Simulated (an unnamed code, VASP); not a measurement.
# Cross-check of Cu2Rh (Cu-Rh-Cu stack, (111) layers) between VASP and the unnamed code, part 2 of 2

One calculation is typed for both programs; each brings its own data sets. How far apart do they land? The cell is taken from a series of runs on this material, whose earlier steps may have relaxed, scaled, displaced or heated it; both programs get it as it stands.

VASP 6.6.1 and the unnamed code.

So far: Starting point; the unnamed code: zone-centre phonons, LDA.

### 3. VASP: zone-centre phonons, LDA

Level of this step: LDA; plane waves and PAW (Cu, Rh_pv) (VASP).

The same cell, functional (in two slightly different forms), mesh and smearing now go to VASP, with its own data sets.

Lines of VASP's logs that name or quote its potential files are left out.

The input, INCAR:

```
SYSTEM = Cu2Rh
PREC = Accurate
ENCUT = 600
EDIFF = 1E-08
NELM = 120
ISMEAR = 1
SIGMA = 0.2
LREAL = .FALSE.
ALGO = Normal
GGA = PW92
NBANDS = 24
LASPH = .TRUE.
LORBIT = 11
LWAVE = .FALSE.
LCHARG = .FALSE.
ISIF = 2
IBRION = 8
GGA_COMPAT = .FALSE.
NELMDL = -8
KPAR = 2
```

The input, POSCAR:

```
Cu2Rh
1.0
    2.5340658457     -0.0000027225      0.0000000000
   -1.2670305651      2.1945667585      0.0000000000
    0.0000000000      0.0000000000     32.5757230251
Cu Rh
2 1
Direct
    1.0000000000      0.0000000000      0.1706540077
    0.6666666666      0.3333333334      0.3017180095
    0.3333333333      0.6666666667      0.2361860086
```

The input, KPOINTS:

```
Automatic mesh
0
Gamma
8 8 1
0 0 0
```

The projector-augmented-wave data sets are Cu and Rh_pv (LDA family, release 64).

Started as:

```sh
$ mpirun -np 2 vasp_std
```

Numbers of over 12 decimals in the logs are rounded to 6 here.

Output:

```text
[banner, memory and clock lines left out]
running    2 mpi-ranks, on    1 nodes
 distrk:  each k-point on    1 cores,    2 groups
 distr:  one band on    1 cores,    1 groups

 POSCAR found type information on POSCAR CuRh
 POSCAR found :  2 types and       3 ions
|                                                                             |
|               ----> ADVICE to this user running VASP <----                  |
|                                                                             |
|     You enforced a specific xc type in the INCAR file but a different       |
|     [... a line on the potential file left out ...]
|     I HOPE YOU KNOW WHAT YOU ARE DOING!                                     |
|                                                                             |

 LDA part: xc-table for (Slater(with rela. corr.)+PW92), standard interpolation
 POSCAR, INCAR and KPOINTS ok, starting setup
 FFT: planning ... GRIDC
 FFT: planning ... GRID_SOFT
 FFT: planning ... GRID
 WAVECAR not read
 entering main loop
       N       E                     dE             d eps       ncg     rms          rms(c)
DAV:   1     0.321959211510E+03    0.32196E+03   -0.19072E+04   592   0.163E+03
DAV:   2     0.583107994207E+01   -0.31613E+03   -0.30671E+03   504   0.385E+02
DAV:   3    -0.182819404572E+02   -0.24113E+02   -0.22947E+02   688   0.133E+02
DAV:   4    -0.192439285501E+02   -0.96199E+00   -0.94229E+00   576   0.270E+01
DAV:   5    -0.192888466120E+02   -0.44918E-01   -0.44572E-01   712   0.569E+00
DAV:   6    -0.192896975437E+02   -0.85093E-03   -0.85087E-03   640   0.721E-01
DAV:   7    -0.192897498139E+02   -0.52270E-04   -0.52269E-04   792   0.171E-01
DAV:   8    -0.192897504965E+02   -0.68254E-06   -0.68295E-06   672   0.185E-02    0.211E+01
DAV:   9    -0.250236689049E+02   -0.57339E+01   -0.62976E+01   624   0.223E+02    0.190E+01
DAV:  10    -0.175131111505E+02    0.75106E+01   -0.62703E+01   656   0.119E+02    0.741E+00
DAV:  11    -0.165018221293E+02    0.10113E+01   -0.61564E+00   672   0.281E+01    0.230E+00
DAV:  12    -0.164598571614E+02    0.41965E-01   -0.53690E-01   736   0.122E+01    0.136E+00
DAV:  13    -0.164367821693E+02    0.23075E-01   -0.12027E-01   680   0.889E+00    0.505E-01
DAV:  14    -0.164343046395E+02    0.24775E-02   -0.16828E-02   624   0.115E+00    0.259E-01
[...]
DAV:  24    -0.164339481663E+02   -0.32017E-05   -0.11744E-07   480   0.456E-03    0.588E-04
DAV:  25    -0.164339502790E+02   -0.21127E-05   -0.66445E-08   376   0.417E-03    0.424E-04
DAV:  26    -0.164339505935E+02   -0.31447E-06   -0.64278E-09   440   0.149E-03    0.206E-04
DAV:  27    -0.164339508316E+02   -0.23810E-06   -0.41037E-09   352   0.422E-04    0.854E-05
DAV:  28    -0.164339509131E+02   -0.81494E-07   -0.14092E-09   376   0.669E-04    0.661E-05
DAV:  29    -0.164339509322E+02   -0.19150E-07   -0.23362E-10   408   0.270E-04    0.158E-05
DAV:  30    -0.164339509539E+02   -0.21684E-07   -0.16790E-10   336   0.109E-04    0.792E-06
DAV:  31    -0.164339509636E+02   -0.97034E-08   -0.52327E-11   400   0.261E-04
   1 F= -.16433951E+02 E0= -.16429535E+02  d E =-.132483E-01
 Linear response reoptimize wavefunctions to high precision
DAV:   1    -0.164339509675E+02   -0.39518E-08   -0.52166E-11   400   0.298E-04
DAV:   2    -0.164339509677E+02   -0.14552E-09    0.31492E-11   296   0.364E-05
DAV:   3    -0.164339509676E+02    0.12369E-09    0.45504E-11   384   0.309E-05
 Linear response DOF=           4
 Linear response progress:
  Degree of freedom:   1/  4
       N       E                     dE             d eps       ncg     rms          rms(c)
RMM:   1    -0.229177839617E+00   -0.22918E+00   -0.10193E-01  2353   0.562E+00
RMM:   2    -0.232838395061E+00   -0.36606E-02   -0.22393E-02  2383   0.140E+00    0.997E-02
RMM:   3    -0.232775158843E+00    0.63236E-04   -0.10487E-03  2531   0.234E-01    0.637E-02
RMM:   4    -0.232532329442E+00    0.24283E-03   -0.41031E-04  2580   0.133E-01    0.155E-02
RMM:   5    -0.232530550190E+00    0.17793E-05   -0.22556E-05  2583   0.276E-02    0.632E-03
RMM:   6    -0.232499882999E+00    0.30667E-04   -0.96901E-07  2356   0.998E-03    0.412E-03
RMM:   7    -0.232494365471E+00    0.55175E-05   -0.44153E-07  2258   0.927E-03    0.175E-03
RMM:   8    -0.232487954290E+00    0.64112E-05   -0.54121E-07  2722   0.498E-03    0.446E-04
RMM:   9    -0.232488396735E+00   -0.44245E-06   -0.22149E-08  2814   0.101E-03    0.316E-04
RMM:  10    -0.232489772145E+00   -0.13754E-05   -0.16244E-09  2869   0.404E-04    0.121E-04
RMM:  11    -0.232490717838E+00   -0.94569E-06    0.13953E-10  2734   0.232E-04    0.396E-05
RMM:  12    -0.232490791627E+00   -0.73789E-07   -0.14281E-10  2414   0.157E-04    0.233E-05
RMM:  13    -0.232490850284E+00   -0.58657E-07   -0.99280E-11  3008   0.703E-05    0.865E-06
RMM:  14    -0.232490784213E+00    0.66070E-07    0.45966E-11  3183   0.212E-05    0.414E-06
RMM:  15    -0.232490764051E+00    0.20162E-07    0.11157E-11  3022   0.901E-06    0.171E-06
RMM:  16    -0.232490764891E+00   -0.84036E-09    0.14274E-11  3155   0.414E-06    0.751E-07
 first order change of Fermi-energy   0.30289E-03
 force on displaced ion       1 direction 1 :  -1.175  -0.000   0.000
 Linear response progress:
  Degree of freedom:   2/  4
       N       E                     dE             d eps       ncg     rms          rms(c)
RMM:   1    -0.271394828238E+00   -0.27139E+00   -0.17665E-01   850   0.746E+00
RMM:   2    -0.269850174841E+00    0.15447E-02   -0.17965E-02   672   0.133E+00    0.178E-01
RMM:   3    -0.270963519851E+00   -0.11133E-02   -0.24725E-03   682   0.522E-01    0.225E-01
RMM:   4    -0.270318646389E+00    0.64487E-03   -0.11103E-03   652   0.453E-01    0.118E-01
RMM:   5    -0.270628577582E+00   -0.30993E-03   -0.24930E-04   647   0.193E-01    0.466E-02
RMM:   6    -0.270630848325E+00   -0.22707E-05   -0.17631E-04   645   0.165E-01    0.228E-02
RMM:   7    -0.270632670854E+00   -0.18225E-05   -0.61450E-05   733   0.787E-02    0.111E-02
RMM:   8    -0.270634454909E+00   -0.17841E-05   -0.84597E-06   797   0.191E-02    0.114E-02
RMM:   9    -0.270628961585E+00    0.54933E-05   -0.26880E-07   709   0.698E-03    0.786E-03
RMM:  10    -0.270604127782E+00    0.24834E-04   -0.22453E-06   796   0.112E-02    0.377E-03
RMM:  11    -0.270603910593E+00    0.21719E-06   -0.40631E-07   724   0.403E-03    0.273E-03
RMM:  12    -0.270611163763E+00   -0.72532E-05   -0.16177E-07   726   0.234E-03    0.476E-04
RMM:  13    -0.270613486401E+00   -0.23226E-05   -0.51040E-08   844   0.123E-03    0.471E-04
RMM:  14    -0.270611527756E+00    0.19586E-05    0.40236E-08   743   0.720E-04    0.506E-05
RMM:  15    -0.270612187979E+00   -0.66022E-06   -0.10093E-08   806   0.283E-04    0.115E-04
RMM:  16    -0.270611521367E+00    0.66661E-06    0.97728E-09   843   0.291E-04    0.144E-04
RMM:  17    -0.270611773623E+00   -0.25226E-06   -0.18261E-09   877   0.739E-05    0.117E-04
RMM:  18    -0.270612573692E+00   -0.80007E-06   -0.45999E-09   868   0.146E-04    0.365E-05
RMM:  19    -0.270612573921E+00   -0.22934E-09   -0.19712E-11   862   0.292E-05    0.381E-05
 first order change of Fermi-energy   0.36480E+00
 force on displaced ion       1 direction 3 :   0.000   0.000  -5.393
 Linear response progress:
  Degree of freedom:   3/  4
       N       E                     dE             d eps       ncg     rms          rms(c)
RMM:   1    -0.337685013126E+00   -0.33769E+00    0.24227E+01  1134   0.657E+01
RMM:   2    -0.460003451871E+00   -0.12232E+00   -0.31173E-01  1715   0.377E+00    0.138E-01
RMM:   3    -0.461784351810E+00   -0.17809E-02   -0.14950E-02  1662   0.743E-01    0.447E-02
RMM:   4    -0.461438990815E+00    0.34536E-03   -0.11012E-03  1966   0.226E-01    0.197E-02
RMM:   5    -0.461208775867E+00    0.23021E-03   -0.23810E-04  1889   0.891E-02    0.161E-02
RMM:   6    -0.461185742240E+00    0.23034E-04   -0.59058E-05  1727   0.493E-02    0.117E-02
RMM:   7    -0.461193274199E+00   -0.75320E-05   -0.23027E-05  1731   0.263E-02    0.151E-03
RMM:   8    -0.461204183832E+00   -0.10910E-04   -0.99029E-06  2163   0.115E-02    0.127E-03
RMM:   9    -0.461212730527E+00   -0.85467E-05   -0.45033E-06  1950   0.607E-03    0.949E-04
RMM:  10    -0.461238388287E+00   -0.25658E-04   -0.23257E-06  1941   0.460E-03    0.485E-04
RMM:  11    -0.461236124669E+00    0.22636E-05   -0.11254E-06  1995   0.243E-03    0.184E-04
RMM:  12    -0.461233803066E+00    0.23216E-05   -0.59598E-07  1849   0.165E-03    0.523E-05
RMM:  13    -0.461234160905E+00   -0.35784E-06   -0.38314E-07  2111   0.106E-03    0.398E-05
RMM:  14    -0.461234791232E+00   -0.63033E-06   -0.18743E-07  2051   0.744E-04    0.192E-05
RMM:  15    -0.461235268036E+00   -0.47680E-06   -0.11708E-07  2021   0.522E-04    0.570E-06
RMM:  16    -0.461235092131E+00    0.17590E-06   -0.60131E-08  1961   0.365E-04    0.120E-05
RMM:  17    -0.461234961717E+00    0.13041E-06   -0.45465E-08  2095   0.271E-04    0.243E-05
RMM:  18    -0.461235136359E+00   -0.17464E-06   -0.23816E-08  1870   0.204E-04    0.181E-05
RMM:  19    -0.461235257679E+00   -0.12132E-06   -0.19986E-08  2038   0.152E-04    0.138E-05
RMM:  20    -0.461235291658E+00   -0.33979E-07   -0.15867E-08  2139   0.109E-04    0.142E-05
RMM:  21    -0.461235285678E+00    0.59810E-08   -0.55809E-08  1556   0.807E-05    0.160E-05
 first order change of Fermi-energy   0.94150E-04
 force on displaced ion       3 direction 1 :  -2.044   0.000   0.000
 Linear response progress:
  Degree of freedom:   4/  4
       N       E                     dE             d eps       ncg     rms          rms(c)
RMM:   1    -0.570535095490E+00   -0.57054E+00    0.27482E+01   538   0.687E+01
RMM:   2    -0.693804399308E+00   -0.12327E+00   -0.57377E-01   777   0.565E+00    0.133E-01
RMM:   3    -0.700788371150E+00   -0.69840E-02   -0.19772E-02   740   0.107E+00    0.631E-02
RMM:   4    -0.701270993732E+00   -0.48262E-03   -0.17506E-03   812   0.304E-01    0.667E-02
RMM:   5    -0.701238437744E+00    0.32556E-04   -0.66857E-04   722   0.219E-01    0.352E-02
RMM:   6    -0.701138634924E+00    0.99803E-04   -0.10051E-04   737   0.113E-01    0.962E-03
RMM:   7    -0.701097489906E+00    0.41145E-04   -0.38779E-05   932   0.370E-02    0.696E-03
RMM:   8    -0.701078704395E+00    0.18786E-04   -0.35985E-06   804   0.202E-02    0.771E-03
RMM:   9    -0.701051304431E+00    0.27400E-04   -0.39471E-06   780   0.149E-02    0.131E-03
RMM:  10    -0.701057124767E+00   -0.58203E-05   -0.28145E-06   864   0.669E-03    0.532E-04
RMM:  11    -0.701060898575E+00   -0.37738E-05   -0.20717E-06   954   0.298E-03    0.221E-04
RMM:  12    -0.701061060299E+00   -0.16172E-06   -0.73026E-07   931   0.137E-03    0.132E-04
RMM:  13    -0.701062071343E+00   -0.10110E-05   -0.17524E-08   859   0.817E-04    0.742E-05
RMM:  14    -0.701062423308E+00   -0.35196E-06   -0.27834E-07   859   0.531E-04    0.539E-05
RMM:  15    -0.701062017990E+00    0.40532E-06   -0.34518E-08   871   0.436E-04    0.433E-05
RMM:  16    -0.701062213613E+00   -0.19562E-06   -0.11123E-07   907   0.304E-04    0.152E-05
RMM:  17    -0.701062201301E+00    0.12312E-07   -0.23380E-09   998   0.167E-04    0.103E-05
RMM:  18    -0.701062224558E+00   -0.23257E-07   -0.10757E-07   899   0.123E-04    0.534E-06
RMM:  19    -0.701062231316E+00   -0.67584E-08    0.21827E-08   928   0.855E-05    0.353E-06
 first order change of Fermi-energy   0.23699E-02
 force on displaced ion       3 direction 3 :   0.000   0.000 -10.042
 Linear response finished
```

From OUTCAR (step 3):

```text
ion  position               nearest neighbor table
   1  0.000  0.000  0.171-   3 2.59   3 2.59   3 2.59
   2  0.667  0.333  0.302-   3 2.59   3 2.59   3 2.59
   3  0.333  0.667  0.236-   1 2.59   2 2.59   2 2.59   1 2.59   2 2.59   1 2.59

  LATTYP: Found a hexagonal cell.
 ALAT       =     2.5340658457
 C/A-ratio  =    12.8551209829

 Subroutine GETGRP returns: Found 12 space group operations
 (whereof  6 operations were pure point group operations)

The static configuration has the point symmetry C_3v.
 The point group associated with its full space group is D_3d.

 Found     10 irreducible k-points:

   k-points           NKPTS =     10   k-points in BZ     NKDIM =     10   number of bands    NBANDS=     24

   dimension x,y,z NGX =    20 NGY =   20 NGZ =  270
   dimension x,y,z NGXF=    40 NGYF=   40 NGZF=  540

   ENCUT  =  600.0 eV  44.10 Ry    6.64 a.u.   5.06  5.06 65.06*2*pi/ulx,y,z

   NELECT =      37.0000    total number of electrons

 k-points in reciprocal lattice and weights: Automatic mesh
   0.00000000  0.00000000  0.00000000       0.016
   0.12500000 -0.00000000  0.00000000       0.094
   0.25000000 -0.00000000  0.00000000       0.094
   0.37500000  0.00000000  0.00000000       0.094
   0.50000000 -0.00000000  0.00000000       0.047
   0.12500000  0.12500000  0.00000000       0.094
   0.25000000  0.12500000  0.00000000       0.188
   0.37500000  0.12500000  0.00000000       0.188
   0.25000000  0.25000000  0.00000000       0.094
   0.37500000  0.25000000  0.00000000       0.094

 average (electrostatic) potential at core
       1 -73.9632       2 -73.9633       3 -84.9733

  Total        0.3863803      0.3863803     -0.1864496     -0.0000000      0.0000000     -0.0000000
  in kB        3.4171580      3.4171580     -1.6489655     -0.0000000      0.0000000     -0.0000000
  external PRESSURE =       1.7284502 kB  Pullay stress =       0.0000000 kB

  energy-cutoff  :      600.00
  volume of cell :      181.16
      direct lattice vectors                 reciprocal lattice vectors
     2.534065846 -0.000002723  0.000000000     0.394622982  0.227835120  0.000000000
    -1.267030565  2.194566759  0.000000000     0.000000490  0.455671087  0.000000000
     0.000000000  0.000000000 32.575723025     0.000000000  0.000000000  0.030697707

 POSITION                                       TOTAL-FORCE (eV/Angst)
 -----------------------------------------------------------------------------------
      0.00000      0.00000      5.55918        -0.000000      0.000000      0.038861
      1.26703      0.73152      9.82868         0.000000     -0.000000     -0.038861
      0.00000      1.46304      7.69393         0.000000      0.000000     -0.000000
 -----------------------------------------------------------------------------------
    total drift:                                0.000000      0.000000     -0.000785

 Eigenvectors and eigenvalues of the dynamical matrix
 ----------------------------------------------------

   1 f  =    6.572980 THz    41.299252 2PiTHz  219.251015 cm-1    27.183649 meV
             X         Y         Z           dx          dy          dz
      0.000000  0.000000  5.559178     0.000000   -0.000000    0.473285
      1.267034  0.731520  9.828682     0.000000   -0.000000    0.473285
      0.000002  1.463044  7.693930    -0.000000    0.000000   -0.742969

   2 f  =    4.703894 THz    29.555438 2PiTHz  156.905017 cm-1    19.453734 meV
             X         Y         Z           dx          dy          dz
      0.000000  0.000000  5.559178    -0.000000   -0.000000    0.707107
      1.267034  0.731520  9.828682     0.000000   -0.000000   -0.707107
      0.000002  1.463044  7.693930     0.000000    0.000000    0.000000

   3 f  =    2.993330 THz    18.807645 2PiTHz   99.846733 cm-1    12.379412 meV
             X         Y         Z           dx          dy          dz
      0.000000  0.000000  5.559178     0.084001   -0.471183    0.000000
      1.267034  0.731520  9.828682     0.084001   -0.471183    0.000000
      0.000002  1.463044  7.693930    -0.129194    0.724686    0.000000

   4 f  =    2.993330 THz    18.807645 2PiTHz   99.846733 cm-1    12.379412 meV
             X         Y         Z           dx          dy          dz
      0.000000  0.000000  5.559178    -0.471183   -0.084001   -0.000000
      1.267034  0.731520  9.828682    -0.471183   -0.084001    0.000000
      0.000002  1.463044  7.693930     0.724686    0.129194    0.000000

   5 f  =    2.220954 THz    13.954665 2PiTHz   74.083048 cm-1     9.185123 meV
             X         Y         Z           dx          dy          dz
      0.000000  0.000000  5.559178     0.124107   -0.696130    0.000000
      1.267034  0.731520  9.828682    -0.124107    0.696130   -0.000000
      0.000002  1.463044  7.693930    -0.000000    0.000000    0.000000

   6 f  =    2.220954 THz    13.954665 2PiTHz   74.083048 cm-1     9.185123 meV
             X         Y         Z           dx          dy          dz
      0.000000  0.000000  5.559178     0.696130    0.124107   -0.000000
      1.267034  0.731520  9.828682    -0.696130   -0.124107    0.000000
      0.000002  1.463044  7.693930    -0.000000   -0.000000   -0.000000

   7 f/i=    0.003801 THz     0.023886 2PiTHz    0.126804 cm-1     0.015722 meV
             X         Y         Z           dx          dy          dz
      0.000000  0.000000  5.559178    -0.000000    0.000000    0.525359
      1.267034  0.731520  9.828682    -0.000000    0.000000    0.525359
      0.000002  1.463044  7.693930    -0.000000    0.000000    0.669325

   8 f/i=    0.032227 THz     0.202488 2PiTHz    1.074974 cm-1     0.133280 meV
             X         Y         Z           dx          dy          dz
      0.000000  0.000000  5.559178     0.517361    0.057172   -0.000000
      1.267034  0.731520  9.828682     0.517361    0.057172   -0.000000
      0.000002  1.463044  7.693930     0.672764    0.074345   -0.000000

   9 f/i=    0.032227 THz     0.202488 2PiTHz    1.074974 cm-1     0.133280 meV
             X         Y         Z           dx          dy          dz
      0.000000  0.000000  5.559178     0.057172   -0.517361    0.000000
      1.267034  0.731520  9.828682     0.057172   -0.517361    0.000000
      0.000002  1.463044  7.693930     0.074345   -0.672764    0.000000

 ELASTIC MODULI CONTR FROM IONIC RELAXATION (kBar)
 Direction    XX          YY          ZZ          XY          YZ          ZX
 --------------------------------------------------------------------------------
 XX        -130.3242    -97.9998   -226.9256      0.0000     30.3324      0.0001
 YY         -97.9998   -130.3242   -226.9256      0.0000    -30.3324     -0.0001
 ZZ        -226.9256   -226.9256   -451.0714      0.0000     -0.0000      0.0000
 XY           0.0000      0.0000      0.0000    -16.1622     -0.0001     30.9320
 YZ          30.3324    -30.3324     -0.0000     -0.0001    -56.9264      0.0000
 ZX           0.0001     -0.0001      0.0000     30.9320      0.0000    -59.1993
 --------------------------------------------------------------------------------
```

This run has no spin polarisation. Its electron count is odd, so without a moment it is a metal by construction.

### 4. Comparison

Known differences besides the potentials themselves: the unnamed code cuts the interaction across the vacuum, VASP repeats the sheet without a dipole correction; VASP's run holds the zone centre alone; the data sets hold 55 valence electrons in the unnamed code (on its PAW soft_1 files) and 37 in VASP; the cutoff is 420 eV in the unnamed code and 600 eV in VASP; VASP's log shows a relativistic correction to its local exchange, the unnamed code's none. Total energies have different zeros and are not compared.

Compared:

```csv
quantity,unnamed code,VASP,difference
optical mode 1 to 2 (cm⁻¹),70.8,74.1,-4.47 %
optical mode 3 to 4 (cm⁻¹),99.1,99.8,-0.71 %
optical mode 5 (cm⁻¹),156.2,156.9,-0.44 %
optical mode 6 (cm⁻¹),217.9,219.3,-0.59 %
```

Modes are paired by rising frequency, not by their patterns, so a pair may set unlike modes beside each other; they are those without the splitting of longitudinal modes. Where the cell holds vacuum, a pressure given here is an average over it and none of the material.

### 5. Results

| Property | Result |
| --- | --- |
| r.m.s. difference of the optical zone-centre modes, each program's sorted by frequency (zone-centre phonons, LDA) | 2.0 cm⁻¹ |
| difference in optical mode 1 to 2 (zone-centre phonons, LDA) | -4.5 % |

The r.m.s. difference of the optical zone-centre modes, each program's sorted by frequency is 2.0 cm⁻¹ (zone-centre phonons, LDA). The data sets hold unlike numbers of valence electrons (55 in the unnamed code and 37 in VASP), so part of the differences may come from the potentials. Among the rows given in per cent, the largest difference of the zone-centre phonons, LDA pair is in optical mode 1 to 2, -4.5 %. Such differences can come from data sets, numerical settings and the points named under the comparisons, not from the functional's error against experiment.

[Lines on the potential files, build, host, timing and source positions are cut from VASP's logs without a mark.]

[Logs are printed without paths, hosts, clocks, repeated set-up lines and the standing remarks that a program may print on its own settings, such as how far it seeks lower states.]

[Hosts, paths, dates, database ids (printed as entryN), source tags and the programs' standing remarks are cut or masked in the printed files.]

[VASP runs that did not converge can be left out without a line of their own.]
